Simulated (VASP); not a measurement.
# ZrGa2SeS3 in VASP: single point with LDA

Aim: the single point of ZrGa2SeS3 with LDA.

Everything below comes from runs of VASP 6.6.1. Logs are shortened: lines on timing, memory, paths and dates and some standing lists are left out, and cuts for length are marked.

### Step 1. The cell of the first run

The cell holds a slab with vacuum, 7 atoms: a = 3.594 Å, b = 3.594 Å, c = 44.100 Å, α = 90.00°, β = 90.00°, γ = 120.00°.

### Step 2. Single point, LDA

File INCAR:

```
  PREC = Accurate
  ENCUT = 520
  EDIFF = 1E-6
  ISMEAR = 0
  SIGMA = 0.01
  LREAL = F
  LASPH = T
  NELM = 100
  ALGO = Normal
  ISIF = 2
  LWAVE = F
  LCHARG = F
  LDIPOL = T
  IDIPOL = 3
  DIPOL = 0.5 0.5 0.503
  GGA = CA
  NBANDS = 40
  LUSENCCL = F
```

File KPOINTS:

```
Automatic mesh
0
Gamma
  6 6 1
```

File POSCAR:

```
ZrGa2SeS3
1.0
    3.5938244400      0.0000000000      0.0000000000
   -1.7969122200      3.1123432618      0.0000000000
    0.0000000000      0.0000000000     44.1000000000
Zr S Se Ga
1 3 1 2
Direct
    0.0000000000      0.0000000000      0.4188650777
    0.3333333333      0.6666666667      0.4511068095
    0.6666666667      0.3333333333      0.6184614542
    0.6666666667      0.3333333333      0.5161931725
    0.6666666667      0.3333333333      0.3815385458
    0.3333333333      0.6666666667      0.5946783816
    0.3333333333      0.6666666667      0.5400274424
```

Potentials or basis: VASP PAW LDA potentials, release 64 (Zr_sv, S, Se, Ga_d).

The run is started by

```bash
$ cat potpaw_LDA.64/Zr_sv/POTCAR potpaw_LDA.64/S/POTCAR potpaw_LDA.64/Se/POTCAR potpaw_LDA.64/Ga_d/POTCAR > POTCAR
$ mpirun -np 1 vasp_std > vasp.out
```

OUTCAR:

```text
PREC = Accurate
   ENCUT = 520
   EDIFF = 1E-6
   ISMEAR = 0
   LREAL = F
   LASPH = T
   NELM = 100
   ISIF = 2
   GGA = CA

 ion  position               nearest neighbor table
   1  0.000  0.000  0.419-   2 2.52   2 2.52   2 2.52   5 2.65   5 2.65   5 2.65
   2  0.333  0.667  0.451-   1 2.52   1 2.52   1 2.52
   3  0.667  0.333  0.618-   6 2.32   6 2.32   6 2.32
   4  0.667  0.333  0.516-   7 2.33   7 2.33   7 2.33
   5  0.667  0.333  0.382-   1 2.65   1 2.65   1 2.65
   6  0.333  0.667  0.595-   3 2.32   3 2.32   3 2.32   7 2.41
   7  0.333  0.667  0.540-   4 2.33   4 2.33   4 2.33   6 2.41

  LATTYP: Found a hexagonal cell.
 ALAT       =     3.5938244400
 C/A-ratio  =    12.2710501685

  Lattice vectors:

 A1 = (   3.5938244400,   0.0000000000,   0.0000000000)
 A2 = (  -1.7969122200,   3.1123432618,   0.0000000000)
 A3 = (   0.0000000000,   0.0000000000,  44.1000000000)

Analysis of symmetry for initial positions (statically):
=====================================================================
 Subroutine PRICEL returns:
 Original cell was already a primitive cell.

 Routine SETGRP: Setting up the symmetry group for a
 hexagonal supercell.

 Subroutine GETGRP returns: Found  6 space group operations
 (whereof  6 operations were pure point group operations)
 out of a pool of 24 trial point group operations.

The static configuration has the point symmetry C_3v.

Analysis of symmetry for dynamics (positions and initial velocities):
=====================================================================
 Subroutine PRICEL returns:
 Original cell was already a primitive cell.

 Routine SETGRP: Setting up the symmetry group for a
 hexagonal supercell.

 Subroutine GETGRP returns: Found  6 space group operations
 (whereof  6 operations were pure point group operations)
 out of a pool of 24 trial point group operations.

The dynamic configuration has the point symmetry C_3v.

 Subroutine INISYM returns: Found  6 space group operations
 (whereof  6 operations are pure point group operations),
 and found     1 'primitive' translations

----------------------------------------------------------------------------------------

                                     Primitive cell

  volume of cell :     493.2680

  direct lattice vectors                    reciprocal lattice vectors
     3.593824440  0.000000000  0.000000000     0.278255106  0.160650660 -0.000000000
    -1.796912220  3.112343262  0.000000000     0.000000000  0.321301321  0.000000000
[... 87 lines left out ...]
   PSTRESS=    0.0 pullay stress
   NELECT =      62.0000    total number of electrons
   NUPDOWN=      -1.0000    fix difference up-down
   EMIN   =  10.00;   EMAX   =-10.00  energy-range for DOS
   EFERMI =   0.00;   METHOD = LEGACY
   ISMEAR =     0;   SIGMA  =   0.01  broadening in eV -4-tet -1-fermi 0-gaus
   EFERMI_NEDOS =   21; number of points for ismear=-14 and -15
   IALGO  =     38    algorithm
   IMIX   =      4    mixing-type and parameters
     AMIX     =   0.40;   BMIX     =  1.00
     AMIX_MAG =   1.60;   BMIX_MAG =  1.00
  volume/ion in A,a.u.               =      70.47       475.53
  Fermi-wavevector in a.u.,A,eV,Ry     =   0.820058  1.549684  9.149845  0.672495
  Thomas-Fermi vector in A             =   1.930973
   LORBIT       =      0    0 simple, 1 ext, 2 COOP (PROOUT), +10 PAW based schemes
   GGA     = CA    functional components
   LHFCALC =     F    Hartree Fock is set to
   AEXX    =    0.0000 exact exchange contribution
   IVDW    =     0    specifies the selected vdW correction
   LEPSILON=     F    determine dielectric tensor
   LRPA    =     F    only Hartree local field effects (RPA)
 non-spin polarized calculation
 Gauss-broadening in eV      SIGMA  =   0.01
  energy-cutoff  :      520.00
  volume of cell :      493.27
 maximum number of plane-waves:     13399
 NGX is ok and might be reduce to    28
   NGX = 13   NGY = 13   NGZ =163

 number of electron      62.0000006 magnetization

 dipolmoment           0.000000      0.000000     -0.006236 electrons x Angstroem

 Free energy of the ion-electron system (eV)
  ---------------------------------------------------
  ext. energy  EPLUGINS =         0.00000000
  ---------------------------------------------------
  free energy    TOTEN  =       -41.50354057 eV

  energy without entropy =      -41.50354057  energy(sigma->0) =      -41.50354057

 E-fermi :  -2.4056     XC(G=0):  -3.3358

 val. band max:       -2.5614269527   @ k =   0.0000   0.0000   0.0000
 cond. band min:      -2.3426924100   @ k =   0.5000   0.0000   0.0000
 fundamental gap:      0.2187345427
 Fermi energy:        -2.4055918716

 k-point     1 :       0.0000    0.0000    0.0000
  band No.  band energies     occupation
      1     -51.4728      2.00000
      2     -29.7488      2.00000
      3     -29.5603      2.00000
      4     -29.5603      2.00000
      5     -17.7338      2.00000
      6     -17.5850      2.00000
[... 290 lines left out ...]
     39       2.4792      0.00000
     40       2.6483      0.00000

------------------------ aborting loop because EDIFF is reached ----------------------------------------

 vacuum level on the upper side and lower side of the slab       (xc-potential included)        -0.162        -0.053

  FORCE on cell =-STRESS in cart. coord.  units (eV):
  Direction    XX          YY          ZZ          XY          YZ          ZX
  --------------------------------------------------------------------------------------
  -------------------------------------------------------------------------------------
  Total        0.0870587      0.0870587      0.1632251      0.0000000      0.0000000     -0.0000000
  in kB        0.2827743      0.2827743      0.5301692      0.0000000      0.0000000     -0.0000000
  external PRESSURE =       0.3652393 kB  Pullay stress =       0.0000000 kB

 VOLUME and BASIS-vectors are now :
 -----------------------------------------------------------------------------
  energy-cutoff  :      520.00
  volume of cell :      493.27
      direct lattice vectors                 reciprocal lattice vectors
     3.593824440  0.000000000  0.000000000     0.278255106  0.160650660 -0.000000000
    -1.796912220  3.112343262  0.000000000     0.000000000  0.321301321  0.000000000
     0.000000000  0.000000000 44.100000000     0.000000000 -0.000000000  0.022675737

 POSITION                                       TOTAL-FORCE (eV/Angst)
 -----------------------------------------------------------------------------------
      0.00000      0.00000     18.47195         0.000000     -0.000000      0.020060
     -0.00000      2.07490     19.89381         0.000000     -0.000000      0.015207
      1.79691      1.03745     27.27415         0.000000     -0.000000      0.018698
      1.79691      1.03745     22.76412         0.000000     -0.000000     -0.013121
      1.79691      1.03745     16.82585         0.000000     -0.000000     -0.039814
     -0.00000      2.07490     26.22532         0.000000     -0.000000      0.000174
     -0.00000      2.07490     23.81521        -0.000000      0.000000     -0.001204
 -----------------------------------------------------------------------------------
    total drift:                                0.000001     -0.000001     -0.002017

  FREE ENERGIE OF THE ION-ELECTRON SYSTEM (eV)
  ---------------------------------------------------
  free  energy   TOTEN  =       -41.5035405741 eV

  energy  without entropy=      -41.5035405741  energy(sigma->0) =      -41.50354057

 vacuum level on the upper side and lower side of the slab         3.044         3.158
```

OSZICAR:

```text
N       E                     dE             d eps       ncg     rms          rms(c)
DAV:   1     0.561637432398E+03    0.56164E+03   -0.26373E+04   632   0.136E+03
DAV:   2     0.363031336922E+02   -0.52533E+03   -0.50884E+03   728   0.333E+02
DAV:   3    -0.366108827831E+02   -0.72914E+02   -0.71722E+02   704   0.127E+02
[... 18 lines left out ...]
DAV:  22    -0.415035292314E+02   -0.96522E-05   -0.17429E-07   440   0.130E-03    0.401E-04
DAV:  23    -0.415035365062E+02   -0.72748E-05   -0.16135E-07   416   0.985E-04    0.190E-04
DAV:  24    -0.415035388537E+02   -0.23475E-05   -0.45227E-08   416   0.120E-03    0.162E-04
DAV:  25    -0.415035402794E+02   -0.14257E-05   -0.48229E-08   392   0.602E-04    0.843E-05
DAV:  26    -0.415035405741E+02   -0.29471E-06   -0.12433E-08   400   0.752E-04
   1 F= -.41503541E+02 E0= -.41503541E+02  d E =-.309078E-20
```

Wall time 65 s (1 × NVIDIA H100 80GB with 1 thread of Intel Xeon Platinum 8481C at 2.70GHz (Sapphire Rapids), shared host); peak memory 1.5 GiB.

Results:

```yaml
Free_energy: -41.5035 eV
Largest_force: 0.040 eV/Å
Band_gap_on_the_k_mesh: 0.22 eV (least direct gap 1.10 eV)
```

Forces on the atoms (eV/Å):
```
Zr   0.000  0.000  0.020
S    0.000  0.000  0.015
S    0.000  0.000  0.019
S    0.000  0.000 -0.013
Se   0.000  0.000 -0.040
Ga   0.000  0.000  0.000
Ga   0.000  0.000 -0.001
```

Levels at points of the mesh, in eV from the valence-band top:
| k point | band 28 | band 29 | band 30 | band 31 | band 32 | band 33 | band 34 | band 35 |
| --- | --- | --- | --- | --- | --- | --- | --- | --- |
| (0.00, 0.00, 0.00) | -1.58 | -0.51 | 0.00 | 0.00 | 1.10 | 1.10 | 1.52 | 2.05 |
| (0.50, 0.00, 0.00) | -2.57 | -1.92 | -1.69 | -1.07 | 0.22 | 1.70 | 1.96 | 3.02 |
